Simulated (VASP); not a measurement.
Output of a VASP run:

**OSZICAR**
```
       N       E                     dE             d eps       ncg     rms          rms(c)
DAV:   1     0.128522836396E+03    0.12852E+03   -0.99600E+03   818   0.181E+03
DAV:   2     0.217853982533E+01   -0.12634E+03   -0.12400E+03   890   0.385E+02
DAV:   3    -0.944470225948E+01   -0.11623E+02   -0.11587E+02  1012   0.103E+02
DAV:   4    -0.976353662423E+01   -0.31883E+00   -0.31835E+00   928   0.186E+01
DAV:   5    -0.977346047269E+01   -0.99238E-02   -0.99237E-02  1144   0.320E+00    0.611E+00
DAV:   6    -0.952258891314E+01    0.25087E+00   -0.73563E-01  1174   0.635E+00    0.399E+00
DAV:   7    -0.951986783994E+01    0.27211E-02   -0.79988E-02   884   0.164E+00    0.176E+00
DAV:   8    -0.951919228867E+01    0.67555E-03   -0.73730E-03   938   0.858E-01    0.126E-01
DAV:   9    -0.951915058263E+01    0.41706E-04   -0.91563E-04  1174   0.249E-01    0.711E-02
DAV:  10    -0.951918931569E+01   -0.38733E-04   -0.10215E-04   878   0.716E-02    0.173E-02
DAV:  11    -0.951919062415E+01   -0.13085E-05   -0.67452E-06  1042   0.280E-02    0.684E-03
DAV:  12    -0.951919062746E+01   -0.33115E-08   -0.44146E-07   538   0.101E-02
   1 F= -.95191906E+01 E0= -.95191906E+01  d E =-.951919E+01
```

OUTCAR:
```
------------------------ aborting loop because EDIFF is reached ----------------------------------------
  FORCE on cell =-STRESS in cart. coord.  units (eV):
  Direction    XX          YY          ZZ          XY          YZ          ZX
  --------------------------------------------------------------------------------------
  Total       -0.0269262     -0.0269262     -0.0269262      0.0000000      0.0000000     -0.0000000
  in kB       -0.9115164     -0.9115164     -0.9115164      0.0000000      0.0000000     -0.0000000
  external PRESSURE =      -0.9115164 kB  Pullay stress =       0.0000000 kB
  volume of cell :       47.33
      direct lattice vectors                 reciprocal lattice vectors
     0.000000000  2.870979816  2.870979816    -0.174156571  0.174156571  0.174156571
     2.870979816  0.000000000  2.870979816     0.174156571 -0.174156571  0.174156571
     2.870979816  2.870979816  0.000000000     0.174156571  0.174156571 -0.174156571
  FREE ENERGIE OF THE ION-ELECTRON SYSTEM (eV)
  ---------------------------------------------------
  free  energy   TOTEN  =        -9.5191906275 eV

  energy  without entropy=       -9.5191906275  energy(sigma->0) =       -9.51919063

 reached required accuracy - stopping structural energy minimisation
```
(Selected blocks of OUTCAR.)

POSCAR:
```
SnS
1
    0.0000000000     2.8709798159     2.8709798159
    2.8709798159    -0.0000000000     2.8709798159
    2.8709798159     2.8709798159    -0.0000000000
Sn S
1 1
Direct
  0.0000000000   0.0000000000   0.0000000000
  0.5000000000   0.5000000000   0.5000000000
```

**Question.** Write an INCAR and KPOINTS that could have produced this output.

**Answer.** This is not unique; one that fits is the input of the run itself, PBEsol GGA, plane waves, VASP's PBE PAW potentials (set 64).

KPOINTS:
```
Automatic mesh
0
Gamma
8 8 8
0 0 0
```

**INCAR**
```
SYSTEM = SnS
PREC = Accurate; ENCUT = 500; LREAL = F
LASPH = T
EDIFF = 1E-6; NELM = 100; ALGO = Normal
LMAXMIX = 4
ISMEAR = 0; SIGMA = 0.05
GGA = PS
IBRION = 2; NSW = 40; ISIF = 3
EDIFFG = -0.02
LWAVE = F; LCHARG = F
```

POTCAR, in this order: Sn_d S (PBE.64 set). Program: vasp_std.

The structure was generated: SnS was put into the rock salt type (Fm-3m), which need not be its known phase. It was relaxed first, which changed the volume by +29 %.
